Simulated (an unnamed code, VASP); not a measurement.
# GaS in two plane-wave programs, part 2 of 2

Aim: how closely do two programs agree when they are given the same cell, functional and k mesh?  The structure shown is the end of the VASP relaxation below.

VASP 6.6.1 and the unnamed code.

So far: Set-up; VASP: relaxation, PBE; the unnamed code: single point, PBE; Comparison; the unnamed code: band structure, PBE.

## Step 6: VASP: band structure, PBE

Level of this step: PBE; plane waves and PAW (Ga_d_GW, S_GW) (VASP).

The same cell, functional, mesh and smearing now go to VASP, with its own data sets and cutoff.

Input file INCAR:

```
SYSTEM = GaS
PREC = Accurate
ENCUT = 430
EDIFF = 1E-08
NELM = 100
ISMEAR = 0
SIGMA = 0.01
LREAL = .FALSE.
ALGO = Normal
GGA = PE
NBANDS = 25
LORBIT = 11
LWAVE = .TRUE.
LCHARG = .FALSE.
KPAR = 8
```

Input file POSCAR:

```
GaS
1.0
    3.4771060000      0.0000000000      0.0000000000
   -1.7385530000      3.0112621277      0.0000000000
    0.0000000000      0.0000000000     12.0000000000
Ga S
2 2
Direct
    0.3333333333      0.6666666667      0.6026872956
    0.3333333333      0.6666666667      0.3973127043
    0.6666666667      0.3333333333      0.6988557852
    0.6666666667      0.3333333333      0.3011442148
```

Input file KPOINTS:

```
Automatic mesh
0
Gamma
9 9 1
0 0 0
```

Input file KPOINTS_OPT:

```
Line mode
12
Line-mode
Reciprocal
  0.00000000   0.00000000   0.00000000 GAMMA
  0.50000000   0.00000000   0.00000000 M

  0.50000000   0.00000000   0.00000000 M
  0.33333333   0.33333333   0.00000000 K

  0.33333333   0.33333333   0.00000000 K
  0.00000000   0.00000000   0.00000000 GAMMA

  0.00000000   0.00000000   0.00000000 GAMMA
  0.00000000   0.00000000   0.50000000 A

  0.00000000   0.00000000   0.50000000 A
  0.50000000   0.00000000   0.50000000 L

  0.50000000   0.00000000   0.50000000 L
  0.33333333   0.33333333   0.50000000 H

  0.33333333   0.33333333   0.50000000 H
  0.00000000   0.00000000   0.50000000 A

  0.50000000   0.00000000   0.50000000 L
  0.50000000   0.00000000   0.00000000 M

  0.33333333   0.33333333   0.00000000 K
  0.33333333   0.33333333   0.50000000 H
```

Potentials, in the order of the species: Ga_d_GW and S_GW (PBE family, release 64).

The run is started by

```
$ mpirun -np 8 vasp_std
```

Numbers of over 12 decimals in the logs are rounded to 6 here.

Log:

```text
[banner, memory and clock lines left out]
running    8 mpi-ranks, on    1 nodes
[...]
[... a notice as in an earlier step ...]

 LDA part: xc-table for (Slater+PW92), standard interpolation
 POSCAR, INCAR and KPOINTS ok, starting setup
[...]
entering main loop
       N       E                     dE             d eps       ncg     rms          rms(c)
DAV:   1     0.355949454245E+03    0.35595E+03   -0.17440E+04   608   0.148E+03
DAV:   2     0.225067332809E+02   -0.33344E+03   -0.32607E+03   697   0.404E+02
DAV:   3    -0.148033829458E+02   -0.37310E+02   -0.37018E+02   790   0.166E+02
DAV:   4    -0.169567659296E+02   -0.21534E+01   -0.21509E+01  1088   0.409E+01
[...]
DAV:  16    -0.164755896011E+02    0.14538E-06   -0.75401E-07   846   0.113E-02    0.580E-04
DAV:  17    -0.164755896742E+02   -0.73082E-07   -0.11512E-07  1056   0.259E-03    0.191E-04
DAV:  18    -0.164755896837E+02   -0.95642E-08   -0.57167E-09   528   0.537E-04
   1 F= -.16475590E+02 E0= -.16475590E+02  d E =-.136407E-35
 Start KPOINTS_OPT (optional k-point list driver)
k-point batch [1-12\108]
       N       E                     dE             ncg
DAV:   1     0.887316062735E+02   -0.69009E+04      608
DAV:   2    -0.386713241273E+04   -0.39559E+04      711
DAV:   3    -0.430866453844E+04   -0.44153E+03      773
DAV:   4    -0.433304087865E+04   -0.24376E+02      944
[...]
DAV:  10    -0.433402345039E+04   -0.42492E-06      830
DAV:  11    -0.433402345043E+04   -0.40393E-07      624
DAV:  12    -0.433402345044E+04   -0.45320E-08      598
[...]
k-point batch [97-108\108]
       N       E                     dE             ncg
DAV:   1    -0.127141448783E+03   -0.16019E+05      624
DAV:   2    -0.403110578081E+04   -0.39040E+04      694
DAV:   3    -0.443575835710E+04   -0.40465E+03      781
DAV:   4    -0.445926770050E+04   -0.23509E+02     1048
[...]
DAV:   9    -0.445990228626E+04   -0.67817E-05     1056
DAV:  10    -0.445990228638E+04   -0.11460E-06      808
DAV:  11    -0.445990228638E+04   -0.67994E-08      656
 writing wavefunctions
```

From OUTCAR (step 6):

```text
  Total        3.3500387      3.3500387      0.0141388      0.0000000      0.0000000      0.0000000
  in kB       42.7181726     42.7181726      0.1802922      0.0000000      0.0000000      0.0000000
  external PRESSURE =      28.5388791 kB  Pullay stress =       0.0000000 kB

 POSITION                                       TOTAL-FORCE (eV/Angst)
 -----------------------------------------------------------------------------------
     -0.00000      2.00751      7.23225        -0.000000     -0.000000     -0.007029
     -0.00000      2.00751      4.76775        -0.000000     -0.000000      0.007029
      1.73855      1.00375      8.38627         0.000000      0.000000      0.037481
      1.73855      1.00375      3.61373         0.000000      0.000000     -0.037481
 -----------------------------------------------------------------------------------
    total drift:                                0.000015     -0.000009      0.000001

  FREE ENERGIE OF THE ION-ELECTRON SYSTEM (eV)
  ---------------------------------------------------
  free  energy   TOTEN  =       -16.4755896837 eV

  energy  without entropy=      -16.4755896837  energy(sigma->0) =      -16.47558968

[... 3 further parts left out ...]
[key lines of the parts left out:]
E-fermi :  -0.0049
```

## Step 7: Side by side

What differs besides the data sets and the points named for the pairs above, as far as they apply: the cutoff is 420 eV in the unnamed code and 430 eV in VASP. Total energies have different zeros and are not compared.

The two programs side by side:

| quantity | unnamed code | VASP | difference |
| --- | --- | --- | --- |
| gap over the path points (eV) | 2.743 | 2.738 | +0.006 |

Levels at points of the path, from each program's valence-band top (eV; 4 filled, then empty):

```
k (reciprocal lattice)                                 unnamed                                    VASP
     0.000 0.000 0.000  -0.25 -0.18 -0.17 -0.17 3.37 4.54 5.80  -0.25 -0.18 -0.17 -0.17 3.36 4.54 5.79
     0.136 0.000 0.000  -1.34 -0.55 -0.44 -0.06 4.06 4.79 5.76  -1.34 -0.56 -0.45 -0.06 4.06 4.79 5.76
     0.318 0.000 0.000  -2.17 -1.32 -1.15 -0.23 3.13 3.78 5.37  -2.17 -1.32 -1.15 -0.23 3.12 3.77 5.37
     0.500 0.000 0.000  -1.76 -1.67 -1.47 -1.12 2.81 3.10 4.75  -1.77 -1.67 -1.47 -1.12 2.80 3.10 4.75
     0.470 0.061 0.000  -1.85 -1.83 -1.57 -1.11 2.92 3.23 4.92  -1.85 -1.84 -1.57 -1.11 2.91 3.23 4.91
     0.409 0.182 0.000  -2.81 -2.29 -1.55 -1.08 3.08 3.75 5.22  -2.82 -2.29 -1.55 -1.07 3.07 3.74 5.22
     0.348 0.303 0.000  -3.56 -2.07 -1.45 -1.18 2.77 4.06 5.03  -3.57 -2.07 -1.46 -1.17 2.76 4.05 5.02
     0.333 0.333 0.000  -3.60 -2.04 -1.45 -1.19 2.74 4.07 5.03  -3.60 -2.04 -1.45 -1.19 2.74 4.06 5.02
     0.303 0.303 0.000  -3.48 -2.17 -1.48 -1.09 2.83 4.04 5.01  -3.48 -2.17 -1.48 -1.09 2.83 4.04 5.01
     0.182 0.182 0.000  -2.10 -2.09 -1.82 -0.12 3.96 4.38 5.19  -2.10 -2.09 -1.82 -0.12 3.96 4.37 5.19
```

At this near-relaxed geometry the largest component of a force difference is 30 meV/Å. Among the levels compared (up to four filled and three empty ones at each point), filled levels agree within 6 meV and empty ones within 10 meV.

## Step 8: What moves the difference

The difference is large enough to ask for its cause, so further runs change the set-up of one program at a time, as the table lists.

```
                                        run  r.m.s. force difference (meV/Å)
                                   as above                               13
  unnamed's larger PAW set (cutoff 1300 eV)                               13
norm-conserving potentials (cutoff 1088 eV)                               10
```

Wall times of the further runs, in the table's order: the unnamed code 52 s and the unnamed code 26 s, on 2 threads of Arm Neoverse N1, shared host.

## Step 9: Outcome

```yaml
difference_in_gap_on_the_k_mesh_single_point_pbe: -0.0076 eV
r_m_s_force_difference_band_structure_pbe: 13 meV/Å
```

In words: The r.m.s. force difference is 13 meV/Å (band structure, PBE), beyond the 12 meV/Å picked in this series as the mark of a large difference. For band structure, PBE: no further run halves the r.m.s. force difference; only the unnamed code's side was varied, and the unnamed code's runs with other potentials lie closer to each other than to VASP, which for this quantity points to VASP's side; this was not tested here. How closely two codes agree says nothing of how well the functional describes the real material.

[Lines on the potential files, build, host, timing and source positions are cut from VASP's logs without a mark.]

[Logs are printed without paths, hosts, clocks, repeated set-up lines and the standing remarks that a program may print on its own settings, such as how far it seeks lower states.]

[Hosts, paths, dates, database ids (printed as entryN), source tags and the programs' standing remarks are cut or masked in the printed files.]
